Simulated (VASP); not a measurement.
Level of theory: LDA (Ceperley-Alder, Perdew-Zunger), VASP's LDA PAW potentials (set 64) (plane waves; VASP 6.6.1).

Input for VASP

INCAR:
```
# general
SYSTEM              = ZnS
PREC                = Accurate
ENCUT               = 500
LREAL               = .False.
LASPH               = .True.

# electronic loop
EDIFF               = 1E-6
NELM                = 100
ALGO                = Normal
LMAXMIX             = 4   # l cut-off of mixed one-centre charges

# smearing
ISMEAR              = 0   # Gaussian
SIGMA               = 0.05   # width (eV)

# ions
IBRION              = 2
NSW                 = 30   # most ionic steps
ISIF                = 3
EDIFFG              = -0.01   # ionic stop

# output
LWAVE               = .False.
LCHARG              = .False.

# other
LATTICE_CONSTRAINTS = .FALSE. .FALSE. .TRUE.
```

POSCAR:
```
ZnS
1.0
  5.1349848979   0.0000000000   0.0000000000
  0.0000000000   3.6361709892   0.0000000000
  0.0000000000   0.0000000000   3.8385970031
Zn S
2 2
Cart
  0.0000000000   0.0000000000   0.0000000000
  2.5674924489   1.8180854946   1.9192985015
  1.2837462245   0.0000000000   1.9192985015
  3.8512386734   1.8180854946   0.0000000000
```

KPOINTS:
```
K-points
0
Gamma
4 6 6
```

POTCAR, in this order: Zn S (LDA.64 set). Program: vasp_std.

The run wrote:

**OSZICAR**
```
       N       E                     dE             d eps       ncg     rms          rms(c)
DAV:   1     0.231689576731E+03    0.23169E+03   -0.17501E+04  2112   0.197E+03
DAV:   2     0.506619321104E+01   -0.22662E+03   -0.22064E+03  2172   0.377E+02
DAV:   3    -0.167279986996E+02   -0.21794E+02   -0.21666E+02  2526   0.120E+02
DAV:   4    -0.172182178729E+02   -0.49022E+00   -0.48975E+00  2478   0.186E+01
DAV:   5    -0.172272244525E+02   -0.90066E-02   -0.90056E-02  2540   0.250E+00    0.122E+01
DAV:   6    -0.163371672456E+02    0.89006E+00   -0.21851E+00  3018   0.473E+01    0.899E+00
DAV:   7    -0.163468044060E+02   -0.96372E-02   -0.21004E+00  2184   0.894E+00    0.362E+00
DAV:   8    -0.163177115642E+02    0.29093E-01   -0.94450E-02  2854   0.328E+00    0.125E+00
DAV:   9    -0.163155951012E+02    0.21165E-02   -0.26978E-02  2854   0.214E+00    0.311E-01
DAV:  10    -0.163156327201E+02   -0.37619E-04   -0.75123E-04  2492   0.391E-01    0.197E-01
DAV:  11    -0.163156512479E+02   -0.18528E-04   -0.10796E-04  2528   0.102E-01    0.846E-02
DAV:  12    -0.163156454881E+02    0.57597E-05   -0.16771E-05  2412   0.252E-02    0.163E-02
DAV:  13    -0.163156455482E+02   -0.60048E-07   -0.65864E-07  1344   0.582E-03
   1 F= -.16315646E+02 E0= -.16315646E+02  d E =-.163156E+02
       N       E                     dE             d eps       ncg     rms          rms(c)
DAV:   1    -0.163470026572E+02   -0.31357E-01   -0.65481E+00  2304   0.202E+01    0.173E+00
DAV:   2    -0.163438704571E+02    0.31322E-02   -0.28894E-01  2830   0.780E+00    0.598E-01
DAV:   3    -0.163401607894E+02    0.37097E-02   -0.14825E-02  2330   0.115E+00    0.382E-01
DAV:   4    -0.163383132551E+02    0.18475E-02   -0.41166E-03  2292   0.589E-01    0.105E-01
DAV:   5    -0.163383337864E+02   -0.20531E-04   -0.10902E-03  2352   0.327E-01    0.729E-02
DAV:   6    -0.163383280006E+02    0.57858E-05   -0.68050E-05  2466   0.758E-02    0.424E-02
DAV:   7    -0.163383206876E+02    0.73130E-05   -0.28808E-05  3300   0.903E-02    0.780E-03
DAV:   8    -0.163383211766E+02   -0.48897E-06   -0.93459E-06  2246   0.376E-02
   2 F= -.16338321E+02 E0= -.16338321E+02  d E =-.226756E-01
       N       E                     dE             d eps       ncg     rms          rms(c)
DAV:   1    -0.163383949150E+02   -0.74227E-04   -0.16536E-02  2322   0.105E+00    0.823E-02
DAV:   2    -0.163383850811E+02    0.98339E-05   -0.72781E-04  2844   0.404E-01    0.318E-02
DAV:   3    -0.163383751387E+02    0.99424E-05   -0.34790E-05  2382   0.559E-02    0.206E-02
DAV:   4    -0.163383700488E+02    0.50898E-05   -0.12233E-05  2304   0.323E-02    0.505E-03
DAV:   5    -0.163383701556E+02   -0.10681E-06   -0.33412E-06  1754   0.183E-02
   3 F= -.16338370E+02 E0= -.16338370E+02  d E =-.227246E-01
       N       E                     dE             d eps       ncg     rms          rms(c)
DAV:   1    -0.163645232067E+02   -0.26153E-01   -0.70881E-01  2436   0.114E+01    0.117E+00
DAV:   2    -0.163463997932E+02    0.18123E-01   -0.11188E-01  2480   0.695E+00    0.512E-01
DAV:   3    -0.163430099001E+02    0.33899E-02   -0.69584E-03  2388   0.773E-01    0.254E-01
DAV:   4    -0.163419181852E+02    0.10917E-02   -0.11909E-03  2416   0.367E-01    0.840E-02
DAV:   5    -0.163418758149E+02    0.42370E-04   -0.29658E-04  2572   0.266E-01    0.279E-02
DAV:   6    -0.163418822940E+02   -0.64791E-05   -0.10448E-04  2334   0.112E-01    0.122E-02
DAV:   7    -0.163418816266E+02    0.66744E-06   -0.80214E-06  2474   0.492E-02
   4 F= -.16341882E+02 E0= -.16341882E+02  d E =-.351147E-02
       N       E                     dE             d eps       ncg     rms          rms(c)
DAV:   1    -0.163441164717E+02   -0.22342E-02   -0.55179E-02  2444   0.316E+00    0.327E-01
DAV:   2    -0.163427057453E+02    0.14107E-02   -0.87525E-03  2488   0.198E+00    0.143E-01
DAV:   3    -0.163424422296E+02    0.26352E-03   -0.54366E-04  2402   0.222E-01    0.704E-02
DAV:   4    -0.163423577801E+02    0.84449E-04   -0.95223E-05  2400   0.102E-01    0.241E-02
DAV:   5    -0.163423542024E+02    0.35777E-05   -0.22999E-05  2604   0.786E-02    0.820E-03
DAV:   6    -0.163423547210E+02   -0.51859E-06   -0.88871E-06  2004   0.337E-02
   5 F= -.16342355E+02 E0= -.16342355E+02  d E =-.398457E-02
       N       E                     dE             d eps       ncg     rms          rms(c)
DAV:   1    -0.163492017282E+02   -0.68475E-02   -0.21920E-01  2436   0.626E+00    0.648E-01
DAV:   2    -0.163436200927E+02    0.55816E-02   -0.34512E-02  2476   0.388E+00    0.284E-01
DAV:   3    -0.163425726615E+02    0.10474E-02   -0.21389E-03  2408   0.436E-01    0.140E-01
DAV:   4    -0.163422378533E+02    0.33481E-03   -0.36972E-04  2428   0.204E-01    0.475E-02
DAV:   5    -0.163422243936E+02    0.13460E-04   -0.91798E-05  2584   0.152E-01    0.157E-02
DAV:   6    -0.163422264492E+02   -0.20556E-05   -0.33571E-05  2358   0.649E-02    0.684E-03
DAV:   7    -0.163422262103E+02    0.23892E-06   -0.23177E-06  1186   0.283E-02
   6 F= -.16342226E+02 E0= -.16342226E+02  d E =-.385605E-02
       N       E                     dE             d eps       ncg     rms          rms(c)
DAV:   1    -0.163450762482E+02   -0.28498E-02   -0.82270E-02  2444   0.378E+00    0.401E-01
DAV:   2    -0.163429580307E+02    0.21182E-02   -0.13113E-02  2476   0.245E+00    0.175E-01
DAV:   3    -0.163425648859E+02    0.39314E-03   -0.82245E-04  2414   0.283E-01    0.856E-02
DAV:   4    -0.163424398289E+02    0.12506E-03   -0.14344E-04  2416   0.125E-01    0.308E-02
DAV:   5    -0.163424339096E+02    0.59193E-05   -0.34370E-05  2594   0.100E-01    0.103E-02
DAV:   6    -0.163424347347E+02   -0.82510E-06   -0.14376E-05  2136   0.440E-02    0.426E-03
DAV:   7    -0.163424346419E+02    0.92790E-07   -0.10347E-06  1068   0.187E-02
   7 F= -.16342435E+02 E0= -.16342435E+02  d E =-.406449E-02
```

OUTCAR:
```
------------------------ aborting loop because EDIFF is reached ----------------------------------------
  FORCE on cell =-STRESS in cart. coord.  units (eV):
  Direction    XX          YY          ZZ          XY          YZ          ZX
  --------------------------------------------------------------------------------------
  Total        1.8325911      2.6571254      0.0005117      0.0000000      0.0000000      0.0000000
  in kB       40.8641802     59.2501248      0.0114111      0.0000000      0.0000000      0.0000000
  external PRESSURE =      33.3752387 kB  Pullay stress =       0.0000000 kB
  volume of cell :       71.85
      direct lattice vectors                 reciprocal lattice vectors
     5.134984898  0.000000000  0.000000000     0.194742540  0.000000000  0.000000000
     0.000000000  3.636170989  0.000000000     0.000000000  0.275014570  0.000000000
     0.000000000  0.000000000  3.848131485     0.000000000  0.000000000  0.259866380
  FREE ENERGIE OF THE ION-ELECTRON SYSTEM (eV)
  ---------------------------------------------------
  free  energy   TOTEN  =       -16.3424346419 eV

  energy  without entropy=      -16.3424346419  energy(sigma->0) =      -16.34243464

 reached required accuracy - stopping structural energy minimisation
```
(Selected blocks of OUTCAR.)

File CONTCAR:
```
ZnS
   1.00000000000000
     5.1349848978999999    0.0000000000000000    0.0000000000000000
     0.0000000000000000    3.6361709892000000    0.0000000000000000
     0.0000000000000000    0.0000000000000000    3.8481314851557160
  Zn              S
     2     2
Direct
     0.0059356261972749    0.0000000000000000    0.0000000000000000
     0.5059356261972747    0.5000000000000000    0.5000000000000000
     0.2440643738027251    0.0000000000000000    0.5000000000000000
     0.7440643738027253    0.5000000000000000    0.0000000000000000
```

The compound is ZnS in the zinc blende structure. This cell is a film held at an in-plane strain of -3 % and -3 %. Symmetry was kept, so distortions that lower it aren't found.
